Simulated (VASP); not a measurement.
C₄Si₄ (ordered alloy cell): computed properties

Computed with PBEsol GGA, VASP's PBE PAW potentials (set 64) (plane waves; VASP).

```
Quantity                                                                                      Value
------------------------  -------------------------------------------------------------------------
space group                                                                               C2/m (12)
cell                      a = 4.384 Å, b = 2.546 Å, c = 7.134 Å, α = 90.00°, β = 97.40°, γ = 90.00°
volume per atom                                                                        9.87 Å³/atom
band gap (on the k-mesh)                                   none (metal, semimetal or under 0.01 eV)
density                                                                                  3.37 g/cm³
```

```cif
data_C4Si4
_chemical_formula_sum 'Si4 C4'
_space_group_name_H-M_alt 'C2/m'
_space_group_IT_number 12
_space_group_name_Hall '-C 2y'
_cell_length_a 4.38357
_cell_length_b 2.54646
_cell_length_c 7.13439
_cell_angle_alpha 90.000
_cell_angle_beta 97.402
_cell_angle_gamma 90.000
loop_
_atom_site_label
_atom_site_type_symbol
_atom_site_symmetry_multiplicity
_atom_site_Wyckoff_symbol
_atom_site_fract_x
_atom_site_fract_y
_atom_site_fract_z
_atom_site_occupancy
Si1 Si 4 i 0.26736 0.00000 0.17880 1
C1 C 4 i 0.32720 0.00000 0.47172 1
```

The structure was generated: C4Si4 was put into an ordered model structure (R-3m), which is hypothetical: the phases of silicon carbide known at ambient pressure are semiconductors in which each Si atom is bonded to four C atoms. It was relaxed first, which changed the volume by -13 %. The relaxation lowered the symmetry: the relaxed cell has space group C2/m.
